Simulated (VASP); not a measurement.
The system is Sb2TeO2.

```xyz
5
Lattice="-2.2621 2.2621 5.4103 2.2621 -2.2621 5.4103 2.2621 2.2621 -5.4103" Properties=species:S:1:pos:R:3 pbc="T T T"
Sb    2.2621    0.0000    2.7052
Sb    0.0000    2.2621    2.7052
Te    0.0000    0.0000    0.0000
O     0.0000    0.0000    6.6810
O     0.0000    0.0000    4.1396
```

The cell was built by a generator and needn't be a form met in nature.

| Item | Value |
| --- | --- |
| Program | VASP 6.6.1 |
| Task | relaxation of cell and atoms |
| Functional | PBE |
| Potentials or basis | VASP PAW PBE potentials, release 64 (Sb, Te, O) |
| Cutoff | 520 eV |
| k mesh | 4 × 4 × 4 |
| Occupations | gaussian, width 0.15 eV |
| Spin | no spin polarisation |

At the start: pressure -8.4 GPa; volume 22.15 Å³/atom.

Where does the relaxation end?

Over 10 steps the energy falls by 576.1 meV/atom and the volume is 20.50 Å³/atom (-7.4 %); space group I4/mmm (No. 139, to 0.05 Å).

The path:
```tsv
step	energy change (eV)	largest force (eV/Å)	pressure (GPa)	volume (Å³)
1	0.0000	2.9834	-8.40	110.74
2	-1.7518	2.2876	2.43	92.83
3	-1.8646	1.9072	7.92	88.01
4	-2.4488	0.9401	1.81	93.76
5	-2.4640	0.7609	0.89	94.88
6	-2.6951	0.5391	-0.10	97.59
7	-2.8732	0.1832	-0.15	103.20
8	-2.8732	0.1959	-0.22	103.00
9	-2.8729	0.2041	-0.22	102.85
10	-2.8806	0.0671	0.24	102.50
```

Final structure:
```cif
data_structure
_symmetry_space_group_name_H-M 'P 1'
_symmetry_Int_Tables_number 1
_cell_length_a 5.8978
_cell_length_b 5.8978
_cell_length_c 5.8978
_cell_angle_alpha 134.570
_cell_angle_beta 134.570
_cell_angle_gamma 66.198
_cell_volume 102.50
loop_
_atom_site_label
_atom_site_type_symbol
_atom_site_fract_x
_atom_site_fract_y
_atom_site_fract_z
_atom_site_occupancy
Sb1 Sb 0.25000 0.75000 0.50000 1
Sb2 Sb 0.75000 0.25000 0.50000 1
Te1 Te 0.00000 0.00000 0.00000 1
O1 O 0.68070 0.68070 0.00000 1
O2 O 0.31930 0.31930 0.00000 1
```

Caveat: the k mesh is coarse (spacing up to 0.49 Å⁻¹), so the values aren't converged; the relaxation stopped at a loose force limit of 0.08 eV/Å, so its end isn't a converged minimum.

Run time: the PBE cell relaxation behind this (5 atoms in its input) needed 62 s (wall time) on one MPI rank of Intel Xeon 6975P-C (Granite Rapids). Launch command: `mpirun -np 1 vasp_std > vasp.out`. The host was shared with other jobs.
